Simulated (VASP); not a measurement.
# KTeO3 (Pm-3m) in VASP: relaxation of cell and atoms with r2SCAN

Aim: the relaxation of cell and atoms of KTeO3 with r2SCAN.

All numbers are computed with VASP 6.6.1; they aren't measurements. Logs are shortened: lines on timing, memory, paths and dates and some standing lists are left out, and cuts for length are marked.

## (1) The cell of the first run

Symmetry: Pm-3m, No. 221, cubic system. The conventional cell has a = 4.380 Å, b = 4.380 Å, c = 4.380 Å, α = 90.00°, β = 90.00°, γ = 90.00°. Within 4.1 Å of K (site symmetry m-3m) lie 12 O at 3.10 Å and 8 Te at 3.79 Å. Within 2.9 Å of Te (site symmetry m-3m) lie 6 O at 2.19 Å. O (site symmetry 4/mmm) has 2 Te at 2.19 Å within 2.9 Å.

## (2) Relaxation of cell and atoms, r2SCAN

POSCAR reads:

```
KTeO3
1.0
    4.3800000000      0.0000000000      0.0000000000
    0.0000000000      4.3800000000      0.0000000000
    0.0000000000      0.0000000000      4.3800000000
K Te O
1 1 3
Direct
    0.0000000000      0.0000000000      0.0000000000
    0.5000000000      0.5000000000      0.5000000000
    0.5000000000      0.5000000000      0.0000000000
    0.0000000000      0.5000000000      0.5000000000
    0.5000000000      0.0000000000      0.5000000000
```

INCAR.step1 reads:

```
  PREC = Accurate
  ENCUT = 600
  ISMEAR = -1
  SIGMA = 0.05
  LREAL = False
  LASPH = True
  NELM = 60
  GGA = PE
  ALGO = Normal
  EDIFF = 1E-4
  LWAVE = True
  LCHARG = False
```

INCAR.step2 reads:

```
  PREC = Accurate
  ENCUT = 600
  EDIFF = 1E-6
  ISMEAR = -1
  SIGMA = 0.05
  LREAL = False
  LASPH = True
  NELM = 60
  ALGO = Normal
  ISIF = 3
  LWAVE = False
  LCHARG = False
  METAGGA = R2SCAN
  LMIXTAU = True
  IBRION = 2
  NSW = 60
  EDIFFG = -0.01
  ISTART = 1
```

KPOINTS reads:

```
Automatic mesh
0
Gamma
  5 5 5
```

Potentials or basis: VASP PAW PBE potentials, release 64 (K_sv, Te, O).

On the command line:

```
$ cat potpaw_PBE.64/K_sv/POTCAR potpaw_PBE.64/Te/POTCAR potpaw_PBE.64/O/POTCAR > POTCAR
$ cp INCAR.step1 INCAR
$ mpirun -np 1 vasp_std > vasp.out
$ cp INCAR.step2 INCAR
$ mpirun -np 1 vasp_std > vasp.out
```

OUTCAR:

```text
PREC = Accurate
   ENCUT = 600
   EDIFF = 1E-6
   ISMEAR = -1
   LREAL = False
   LASPH = True
   NELM = 60
   ISIF = 3
   METAGGA = R2SCAN
   IBRION = 2
   NSW = 60
   EDIFFG = -0.01
   ISTART = 1

 ion  position               nearest neighbor table
   1  0.000  0.000  0.000-
   2  0.500  0.500  0.500-   3 2.19   4 2.19   5 2.19   3 2.19   5 2.19   4 2.19
   3  0.500  0.500  0.000-   2 2.19   2 2.19
   4  0.000  0.500  0.500-   2 2.19   2 2.19
   5  0.500  0.000  0.500-   2 2.19   2 2.19

  LATTYP: Found a simple cubic cell.
 ALAT       =     4.3800000000

  Lattice vectors:

 A1 = (   4.3800000000,   0.0000000000,   0.0000000000)
 A2 = (   0.0000000000,   4.3800000000,   0.0000000000)
 A3 = (   0.0000000000,   0.0000000000,   4.3800000000)

Analysis of symmetry for initial positions (statically):
=====================================================================
 Subroutine PRICEL returns:
 Original cell was already a primitive cell.

 Routine SETGRP: Setting up the symmetry group for a
 simple cubic supercell.

 Subroutine GETGRP returns: Found 48 space group operations
 (whereof 48 operations were pure point group operations)
 out of a pool of 48 trial point group operations.

The static configuration has the point symmetry O_h .

Analysis of symmetry for dynamics (positions and initial velocities):
=====================================================================
 Subroutine PRICEL returns:
 Original cell was already a primitive cell.

 Routine SETGRP: Setting up the symmetry group for a
 simple cubic supercell.

 Subroutine GETGRP returns: Found 48 space group operations
 (whereof 48 operations were pure point group operations)
 out of a pool of 48 trial point group operations.

The dynamic configuration has the point symmetry O_h .

 Subroutine INISYM returns: Found 48 space group operations
 (whereof 48 operations are pure point group operations),
 and found     1 'primitive' translations

----------------------------------------------------------------------------------------

                                     Primitive cell

  volume of cell :      84.0277

  direct lattice vectors                    reciprocal lattice vectors
     4.380000000  0.000000000  0.000000000     0.228310502  0.000000000  0.000000000
     0.000000000  4.380000000  0.000000000     0.000000000  0.228310502  0.000000000
     0.000000000  0.000000000  4.380000000     0.000000000  0.000000000  0.228310502

  length of vectors
     4.380000000  4.380000000  4.380000000     0.228310502  0.228310502  0.228310502

  position of ions in fractional coordinates (direct lattice)
     0.000000000  0.000000000  0.000000000
     0.500000000  0.500000000  0.500000000
     0.500000000  0.500000000  0.000000000
     0.000000000  0.500000000  0.500000000
     0.500000000  0.000000000  0.500000000

  ion indices of the primitive-cell ions
   primitive index   ion index
                 1           1
                 2           2
                 3           3
                 4           4
                 5           5

----------------------------------------------------------------------------------------

 KPOINTS: Automatic mesh

Automatic generation of k-mesh.
 Grid dimensions read from file:
 generate k-points for:    5    5    5

 Generating k-lattice:

  Cartesian coordinates                     Fractional coordinates (reciprocal lattice)
     0.045662100  0.000000000  0.000000000     0.200000000  0.000000000  0.000000000
     0.000000000  0.045662100  0.000000000     0.000000000  0.200000000  0.000000000
     0.000000000  0.000000000  0.045662100     0.000000000  0.000000000  0.200000000

  Length of vectors
     0.045662100  0.045662100  0.045662100

  Shift w.r.t. Gamma in fractional coordinates (k-lattice)
     0.000000000  0.000000000  0.000000000

 Subroutine IBZKPT returns following result:
 ===========================================

 Found     10 irreducible k-points:

 Following reciprocal coordinates:
            Coordinates               Weight
  0.000000  0.000000  0.000000      1.000000
  0.200000  0.000000  0.000000      6.000000
  0.400000  0.000000  0.000000      6.000000
  0.200000  0.200000  0.000000     12.000000
  0.400000  0.200000  0.000000     24.000000
  0.400000  0.400000  0.000000     12.000000
  0.200000  0.200000  0.200000      8.000000
  0.400000  0.200000  0.200000     24.000000
  0.400000  0.400000  0.200000     24.000000
  0.400000  0.400000  0.400000      8.000000
   k-points           NKPTS =     10   k-points in BZ     NKDIM =     10   number of bands    NBANDS=     20
   number of dos      NEDOS =    301   number of ions     NIONS =      5
   total plane-waves  NPLWV =  46656
   dimension x,y,z NGX =    36 NGY =   36 NGZ =   36
   dimension x,y,z NGXF=    72 NGYF=   72 NGZF=   72
   ions per type =               1   1   3
   NGX,Y,Z   is equivalent  to a cutoff of  13.66, 13.66, 13.66 a.u.
   NGXF,Y,Z  is equivalent  to a cutoff of  27.33, 27.33, 27.33 a.u.
 SYSTEM =  unknown system
   PREC   = accura    normal or accurate (medium, high low for compatibility)
   ISTART =      1    job   : 0-new  1-cont  2-samecut
   ICHARG =      0    charge: 1-file 2-atom 10-const
   ISPIN  =      1    spin polarized calculation?
   LNONCOLLINEAR =      F non collinear calculations
   LSORBIT =      F    spin-orbit coupling
   LASPH  =      T    aspherical Exc in radial PAW
   ENCUT  =  600.0 eV  44.10 Ry    6.64 a.u.   8.75  8.75  8.75*2*pi/ulx,y,z
   NELM   =     60;   NELMIN=  2; NELMDL=  0     # of ELM steps
   EDIFF  = 0.1E-05   stopping-criterion for ELM
   LREAL  =      F    real-space projection
   EDIFFG = -.1E-01   stopping-criterion for IOM
   NSW    =     60    number of steps for IOM
   IBRION =      2    ionic relax: 0-MD 1-quasi-New 2-CG
   NFREE  =      1    steps in history (QN), initial steepest desc. (CG)
   ISIF   =      3    stress and relaxation
   ISYM   =      2    0-nonsym 1-usesym 2-fastsym
   POTIM  = 0.5000    time-step for ionic-motion
   TEBEG  =    0.0;   TEEND  =   0.0 temperature during run
   PSTRESS=    0.0 pullay stress
   NELECT =      33.0000    total number of electrons
   NUPDOWN=      -1.0000    fix difference up-down
   EMIN   =  10.00;   EMAX   =-10.00  energy-range for DOS
   EFERMI =   0.00;   METHOD = LEGACY
   ISMEAR =    -1;   SIGMA  =   0.05  broadening in eV -4-tet -1-fermi 0-gaus
   EFERMI_NEDOS =   21; number of points for ismear=-14 and -15
   IALGO  =     38    algorithm
   IMIX   =      4    mixing-type and parameters
     AMIX     =   0.40;   BMIX     =  1.00
     AMIX_MAG =   1.60;   BMIX_MAG =  1.00
  volume/ion in A,a.u.               =      16.81       113.41
  Fermi-wavevector in a.u.,A,eV,Ry     =   1.198870  2.265535 19.555502  1.437289
  Thomas-Fermi vector in A             =   2.334747
   LORBIT       =      0    0 simple, 1 ext, 2 COOP (PROOUT), +10 PAW based schemes
   METAGGA = R2SCAN    functional components
   LHFCALC =     F    Hartree Fock is set to
   AEXX    =    0.0000 exact exchange contribution
   IVDW    =     0    specifies the selected vdW correction
   LEPSILON=     F    determine dielectric tensor
   LRPA    =     F    only Hartree local field effects (RPA)
 conjugate gradient relaxation of ions
 non-spin polarized calculation
  energy-cutoff  :      600.00
  volume of cell :       84.03
 maximum number of plane-waves:      2818
 NGX is ok and might be reduce to    36
   NGX = 17   NGY = 17   NGZ = 17

--------------------------------------- Ionic step        1  -------------------------------------------

 number of electron      32.9999981 magnetization

 Free energy of the ion-electron system (eV)
  ---------------------------------------------------
  ext. energy  EPLUGINS =         0.00000000
  ---------------------------------------------------
  free energy    TOTEN  =       -54.96042744 eV

  energy without entropy =      -54.93624207  energy(sigma->0) =      -54.94833476

 E-fermi :   1.5366     XC(G=0):  -9.9193

 val. band max:        1.4730010983   @ k =   0.4000   0.2000   0.0000
 cond. band min:       1.5456117111   @ k =   0.4000   0.2000   0.2000
 fundamental gap:      0.0726106127
 Fermi energy:         1.5365539744

 k-point     1 :       0.0000    0.0000    0.0000
  band No.  band energies     occupation
      1     -27.2590      2.00000
      2     -17.4622      2.00000
      3     -15.4695      2.00000
      4     -15.4695      2.00000
      5      -9.9921      2.00000
      6      -9.9921      2.00000
[... 12 lines left out ...]
     19       9.8624      0.00000
     20       9.8625      0.00000
[... 266 lines left out ...]
 POSITION                                       TOTAL-FORCE (eV/Angst)
 -----------------------------------------------------------------------------------
      0.00000      0.00000      0.00000        -0.000000     -0.000000     -0.000000
      1.98571      1.98571      1.98571         0.000000     -0.000000      0.000000
      1.98571      1.98571     -0.00000        -0.000000     -0.000000     -0.000000
      0.00000      1.98571      1.98571        -0.000000     -0.000000     -0.000000
      1.98571      0.00000      1.98571         0.000000      0.000000     -0.000000
 -----------------------------------------------------------------------------------
    total drift:                                0.000000      0.000000      0.000000

  FREE ENERGIE OF THE ION-ELECTRON SYSTEM (eV)
  ---------------------------------------------------
  free  energy   TOTEN  =       -55.9809911083 eV

  energy  without entropy=      -55.9682564852  energy(sigma->0) =      -55.97462380

--------------------------------------- Ionic step        3  -------------------------------------------

 number of electron      32.9999989 magnetization

 Free energy of the ion-electron system (eV)
  ---------------------------------------------------
  ext. energy  EPLUGINS =         0.00000000
  ---------------------------------------------------
  free energy    TOTEN  =       -56.16746317 eV

  energy without entropy =      -56.15302063  energy(sigma->0) =      -56.16024190

 E-fermi :   4.8404     XC(G=0): -11.0309

 val. band max:        4.6820827181   @ k =   0.4000   0.2000   0.0000
 cond. band min:       4.8902673829   @ k =   0.4000   0.2000   0.2000
 fundamental gap:      0.2081846648
 Fermi energy:         4.8404341277

 k-point     1 :       0.0000    0.0000    0.0000
  band No.  band energies     occupation
      1     -25.1712      2.00000
      2     -16.9805      2.00000
      3     -14.0243      2.00000
      4     -14.0243      2.00000
      5      -7.9821      2.00000
      6      -7.9821      2.00000
[... 12 lines left out ...]
     19      11.9081      0.00000
     20      11.9081      0.00000
[... 227 lines left out ...]
 POSITION                                       TOTAL-FORCE (eV/Angst)
 -----------------------------------------------------------------------------------
      0.00000      0.00000      0.00000         0.000000     -0.000000      0.000000
      2.03572      2.03572      2.03572         0.000000     -0.000000      0.000000
      2.03572      2.03572     -0.00000        -0.000000     -0.000000      0.000000
      0.00000      2.03572      2.03572        -0.000000      0.000000      0.000000
      2.03572      0.00000      2.03572         0.000000      0.000000      0.000000
 -----------------------------------------------------------------------------------
    total drift:                                0.000000      0.000000      0.000000

  FREE ENERGIE OF THE ION-ELECTRON SYSTEM (eV)
  ---------------------------------------------------
  free  energy   TOTEN  =       -56.1674631743 eV

  energy  without entropy=      -56.1530206307  energy(sigma->0) =      -56.16024190

 reached required accuracy - stopping structural energy minimisation
```

It took 1.9 min on 1 thread of Intel Xeon 6975P-C (Granite Rapids), shared host; peak memory 0.24 GiB.

Results:

- Free energy: -56.1675 eV
- Relaxed volume: 13.50 Å³/atom
- Relaxed cell: a = 4.071 Å, b = 4.071 Å, c = 4.071 Å, α = 90.00°, β = 90.00°, γ = 90.00°
- Space group after relaxing (to 0.1 Å): Pm-3m (No. 221)
- Energy gained by relaxing: 241.4 meV/atom
- Ionic steps: 3
- Pressure after relaxing: -0.1 GPa
- Band gap on the k mesh: zero (an odd number of electrons rules out a gap without spin polarisation)

The path:
```csv
step,energy change (eV),largest force (eV/Å),pressure (GPa),volume (Å³)
1,0.0000,0.0000,-18.43,84.03
2,-1.0206,0.0000,13.38,62.64
3,-1.2070,0.0000,-0.08,67.49
```

Final structure:
```cif
data_structure
_symmetry_space_group_name_H-M 'P 1'
_symmetry_Int_Tables_number 1
_cell_length_a 4.0714
_cell_length_b 4.0714
_cell_length_c 4.0714
_cell_angle_alpha 90.000
_cell_angle_beta 90.000
_cell_angle_gamma 90.000
_cell_volume 67.49
loop_
_atom_site_label
_atom_site_type_symbol
_atom_site_fract_x
_atom_site_fract_y
_atom_site_fract_z
_atom_site_occupancy
K1 K 0.00000 0.00000 0.00000 1
Te1 Te 0.50000 0.50000 0.50000 1
O1 O 0.50000 0.50000 0.00000 1
O2 O 0.00000 0.50000 0.50000 1
O3 O 0.50000 0.00000 0.50000 1
```

Levels at points of the mesh, in eV from the Fermi level:
```tsv
k point	band 15	band 16	band 17	band 18	band 19	band 20
(0.00, 0.00, 0.00)	-2.68	-2.68	-2.68	6.29	7.07	7.07
```

Caveat: the volume moved by over 15 % at a fixed basis, so the end points are rough; the PAW data sets were made with another functional, which shifts forces and pressure a little; spin-orbit coupling is left out, which moves the levels of the heavy elements; an odd number of electrons without spin polarisation forces a metal; a magnetic or distorted state may lie lower.
